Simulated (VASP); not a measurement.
Computed with LDA (Ceperley-Alder, Perdew-Zunger), VASP's LDA PAW potentials (set 64) (plane waves; VASP 6.6.1).

Input for VASP

File POSCAR:
```
YGa2
1
    4.1243030466     0.0000000000     0.0000000000
   -2.0621515233     3.5717510921    -0.0000000000
    0.0000000000     0.0000000000     3.9939776598
Ga Y
2 1
Direct
  0.3333330000   0.6666670000   0.5000000000
  0.6666670000   0.3333330000   0.5000000000
  1.0000000000   0.0000000000   0.0000000000
```

INCAR:
```
EDIFF=1E-6   ! SCF stop (eV)
PREC=Accurate
NELM=100
LWAVE=.False.
EDIFFG=-0.02   ! ionic stop
ENCUT=400
LREAL=.False.   ! projection in real space or not
LMAXMIX=4
NSW=60   ! most ionic steps
SIGMA=0.1
LASPH=.True.   ! aspherical one-centre terms
LCHARG=.False.
ISMEAR=1
ISIF=3   ! ions, shape and volume
IBRION=2
SYSTEM=YGa2
ALGO=Normal   ! blocked Davidson
```

**KPOINTS**
```
Automatic mesh
0
Gamma
8 8 7
0 0 0
```

POTCAR, in this order: Ga_d Y_sv (LDA.64 set). Program: vasp_std.

Output of the run:

### OSZICAR
```
       N       E                     dE             d eps       ncg     rms          rms(c)
DAV:   1     0.221391428353E+03    0.22139E+03   -0.16715E+04  1800   0.238E+03
DAV:   2     0.321008353954E+01   -0.21818E+03   -0.21513E+03  1886   0.450E+02
DAV:   3    -0.164256306295E+02   -0.19636E+02   -0.19316E+02  2090   0.119E+02
DAV:   4    -0.172495805230E+02   -0.82395E+00   -0.82114E+00  3102   0.215E+01
DAV:   5    -0.172603948737E+02   -0.10814E-01   -0.10814E-01  2102   0.207E+00    0.265E+01
DAV:   6    -0.165261887150E+02    0.73421E+00   -0.13295E+00  2482   0.763E+00    0.180E+01
DAV:   7    -0.164368120321E+02    0.89377E-01   -0.16866E+00  3082   0.779E+00    0.376E+00
DAV:   8    -0.164041236782E+02    0.32688E-01   -0.69937E-01  1928   0.435E+00    0.123E+00
DAV:   9    -0.163906847303E+02    0.13439E-01   -0.10681E-01  2132   0.157E+00    0.195E-01
DAV:  10    -0.163909757195E+02   -0.29099E-03   -0.35047E-03  2280   0.404E-01    0.427E-01
DAV:  11    -0.163907869759E+02    0.18874E-03   -0.14185E-03  2576   0.172E-01    0.899E-02
DAV:  12    -0.163907925764E+02   -0.56005E-05   -0.59679E-05  2322   0.504E-02    0.191E-02
DAV:  13    -0.163907919660E+02    0.61036E-06   -0.33527E-06  1956   0.106E-02
   1 F= -.16390792E+02 E0= -.16389547E+02  d E =-.163908E+02
       N       E                     dE             d eps       ncg     rms          rms(c)
DAV:   1    -0.164127533004E+02   -0.21961E-01   -0.35890E-01  2186   0.779E+00    0.101E+00
DAV:   2    -0.163962755795E+02    0.16478E-01   -0.48931E-02  2296   0.308E+00    0.440E-01
DAV:   3    -0.163914069338E+02    0.48686E-02   -0.11817E-02  2886   0.994E-01    0.191E-01
DAV:   4    -0.163912292234E+02    0.17771E-03   -0.11948E-03  2532   0.226E-01    0.166E-01
DAV:   5    -0.163911595975E+02    0.69626E-04   -0.47784E-04  2926   0.142E-01    0.338E-02
DAV:   6    -0.163911601581E+02   -0.56057E-06   -0.16770E-05  2022   0.371E-02    0.313E-02
DAV:   7    -0.163911588702E+02    0.12879E-05   -0.42875E-06  2274   0.233E-02    0.972E-03
DAV:   8    -0.163911584849E+02    0.38523E-06   -0.20886E-06  1402   0.190E-02
   2 F= -.16391158E+02 E0= -.16389910E+02  d E =-.366519E-03
       N       E                     dE             d eps       ncg     rms          rms(c)
DAV:   1    -0.163941809615E+02   -0.30221E-02   -0.47485E-02  2216   0.286E+00    0.365E-01
DAV:   2    -0.163920120187E+02    0.21689E-02   -0.62646E-03  2292   0.109E+00    0.160E-01
DAV:   3    -0.163913713613E+02    0.64066E-03   -0.16313E-03  2900   0.372E-01    0.691E-02
DAV:   4    -0.163913507875E+02    0.20574E-04   -0.15293E-04  2414   0.834E-02    0.604E-02
DAV:   5    -0.163913416078E+02    0.91797E-05   -0.68791E-05  2974   0.539E-02    0.134E-02
DAV:   6    -0.163913416858E+02   -0.77920E-07   -0.20610E-06  1640   0.133E-02
   3 F= -.16391342E+02 E0= -.16390095E+02  d E =-.549720E-03
       N       E                     dE             d eps       ncg     rms          rms(c)
DAV:   1    -0.163916030194E+02   -0.26141E-03   -0.45903E-03  2210   0.889E-01    0.114E-01
DAV:   2    -0.163913881902E+02    0.21483E-03   -0.62870E-04  2282   0.348E-01    0.501E-02
DAV:   3    -0.163913260788E+02    0.62111E-04   -0.15766E-04  2848   0.116E-01    0.215E-02
DAV:   4    -0.163913240887E+02    0.19901E-05   -0.15609E-05  2452   0.262E-02    0.190E-02
DAV:   5    -0.163913232308E+02    0.85791E-06   -0.60235E-06  2050   0.162E-02
   4 F= -.16391323E+02 E0= -.16390076E+02  d E =-.531265E-03
       N       E                     dE             d eps       ncg     rms          rms(c)
DAV:   1    -0.163914168951E+02   -0.92806E-04   -0.13261E-03  2192   0.476E-01    0.619E-02
DAV:   2    -0.163913562965E+02    0.60599E-04   -0.18131E-04  2306   0.186E-01    0.270E-02
DAV:   3    -0.163913382943E+02    0.18002E-04   -0.45421E-05  2852   0.622E-02    0.121E-02
DAV:   4    -0.163913376561E+02    0.63821E-06   -0.42675E-06  2148   0.138E-02
   5 F= -.16391338E+02 E0= -.16390091E+02  d E =-.545690E-03
```

**OUTCAR**
```
------------------------ aborting loop because EDIFF is reached ----------------------------------------
  FORCE on cell =-STRESS in cart. coord.  units (eV):
  Direction    XX          YY          ZZ          XY          YZ          ZX
  --------------------------------------------------------------------------------------
  Total       -0.0361589     -0.0361589      0.0238454      0.0000000      0.0000000     -0.0000000
  in kB       -0.9897224     -0.9897224      0.6526850      0.0000000      0.0000000     -0.0000000
  external PRESSURE =      -0.4422533 kB  Pullay stress =       0.0000000 kB
  volume of cell :       58.53
      direct lattice vectors                 reciprocal lattice vectors
     4.113776494  0.000000000  0.000000000     0.243085642  0.140345565  0.000000000
    -2.056888247  3.562634831 -0.000000000     0.000000000  0.280691131 -0.000000000
    -0.000000000  0.000000000  3.993927276     0.000000000  0.000000000  0.250380122
  FREE ENERGIE OF THE ION-ELECTRON SYSTEM (eV)
  ---------------------------------------------------
  free  energy   TOTEN  =       -16.3913376561 eV

  energy  without entropy=      -16.3875970970  energy(sigma->0) =      -16.39009080

 reached required accuracy - stopping structural energy minimisation
```
(Selected blocks of OUTCAR.)

CONTCAR:
```
YGa2
   1.00000000000000
     4.1137764940304846    0.0000000000000000    0.0000000000000000
    -2.0568882470152423    3.5626348310729412   -0.0000000000000000
    -0.0000000000000000    0.0000000000000000    3.9939272759887738
  Ga              Y
     2     1
Direct
     0.3333330000000032    0.6666669999999968    0.5000000000000000
     0.6666669999999968    0.3333330000000032    0.5000000000000000
     0.0000000000000000    0.0000000000000000    1.0000000000000000
```

The structure comes from a measured YGa2 entry (P6/mmm) of the Crystallography Open Database, whose conditions weren't checked. This run relaxes it. Symmetry was kept, so distortions that lower it aren't found. The start is the result of an earlier pass. The electron count is odd and the run is not spin-polarised, which forces a metal.
